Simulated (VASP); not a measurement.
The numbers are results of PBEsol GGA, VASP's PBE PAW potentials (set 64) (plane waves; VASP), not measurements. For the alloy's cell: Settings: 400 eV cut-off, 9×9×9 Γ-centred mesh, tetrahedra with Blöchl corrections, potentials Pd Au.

| end member | E (eV/atom) | V (Å³/atom) | gap (eV) |
|---|---|---|---|
| Au (fcc) | -3.9238 | 16.99 | 0.00 |
| Pd (fcc) | -5.9608 | 14.51 | 0.00 |

An ordered cell with a fraction 0.75 of the second end member relaxes to

AuPd$_{3}$ has the cubic space group Pm-3m (No. 221), the Cu3Au type structure, Pearson symbol cP4. Lattice parameters: a = 3.9203 Å, b = 3.9203 Å, c = 3.9203 Å, α = 90.00°, β = 90.00°, γ = 90.00°. Pd on 3c is surrounded by 8 Pd at 2.772 Å and 4 Au at 2.772 Å (cuboctahedral). Au on 1a sees 12 Pd at 2.772 Å (cuboctahedral). (Neighbours: up to the widest gap in distance over summed covalent radii, below 1.35, at either atom.)

Unless said otherwise, spin-orbit coupling is left out, though it shifts the bands of the heavy elements here.

Q: Estimate the mixing energy, the deviation from a linear volume and the gap.

A: Its energy is -5.5035 eV/atom, so the mixing energy is -52 meV/atom. The volume of 15.06 Å³/atom lies -0.4 % from the linear mean. The cell is without a gap at this level.
